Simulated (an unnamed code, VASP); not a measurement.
**One calculation of PtSO, two programs**

INCAR

```
PREC = Accurate ; ENCUT = 520
EDIFF = 1E-6 ; ISMEAR = 0
SIGMA = 0.01 ; LREAL = F
LASPH = T ; NELM = 100
ALGO = Normal ; ISIF = 2
LWAVE = F ; LCHARG = T
GGA = PE ; LELF = T
LVHAR = T ; NBANDS = 18
```

File KPOINTS:

```
regular mesh
0
Gamma
  9 9 6
```

The input POSCAR:

```
PtSO
1.0
    3.3771834377      0.0000000000      0.0000000000
   -1.6885917188      2.9247266503      0.0000000000
    0.0000000000      0.0000000000      4.8832542598
Pt S O
1 1 1
Direct
    0.3333333333      0.6666666667     -0.0140045520
    0.6666666667      0.3333333333      0.2314019565
    0.0000000000      0.0000000000      0.7826025955
```

Input for the unnamed code:

```yaml
crystal:
  lattice:
    - [3.3771834377, 0.0, 0.0]
    - [-1.6885917188, 2.9247266503, 0.0]
    - [0.0, 0.0, 4.8832542598]
  atoms:
    - { symbol: Pt, position: [0.3333333333, 0.6666666667, -0.014004552] }
    - { symbol: S, position: [0.6666666667, 0.3333333333, 0.2314019565] }
    - { symbol: O, position: [0.0, 0.0, 0.7826025955] }
basis:
  ecutwfc: 420
kpoints:
  mp_grid: { grid: [9, 9, 6] }
hamiltonian:
  xc: pbe
scf:
  occupations: { method: gaussian, width: 0.01 }
  n_extra_bands: 12
output:
  eigenvalues: true
  optics: { e_range: [0, 14], sigma: 0.1, nscf_kmesh: { grid: [15, 15, 10] } }
checkpoint:
  read: start.run
  write: ck
  compress: false
  write_wavefunctions: false
  write_every: 100000
```

Alike in both runs: task single point; functional PBE; k mesh 9 × 9 × 6; occupations gaussian, width 0.01 eV; no spin polarisation.

|  | VASP | unnamed code |
| --- | --- | --- |
| version | VASP 6.6.1 | unnamed code |
| potentials or method | VASP PAW PBE potentials, release 64 (Pt, S, O) | scalar-relativistic, plane waves, PAW |
| plane-wave cutoff (eV) | 520 | 420 |
| valence electrons in the cell | 22 | 30 |

The unnamed code gave:

```
gap on the k mesh at the Fermi level (eV) : 0.94
least direct gap on the mesh (eV)         : 1.51
```

Estimate VASP's values.

gap on the k mesh at the Fermi level (eV): 0.93; least direct gap on the mesh (eV): 1.50.

The two sets of potentials don't hold the same shells in valence.

Caveats: spin-orbit coupling is left out, which moves the levels of the heavy elements; an odd mesh through Γ misses points on the zone boundary, where band edges often lie. PBE gaps usually lie below the measured ones, often by a third to a half.
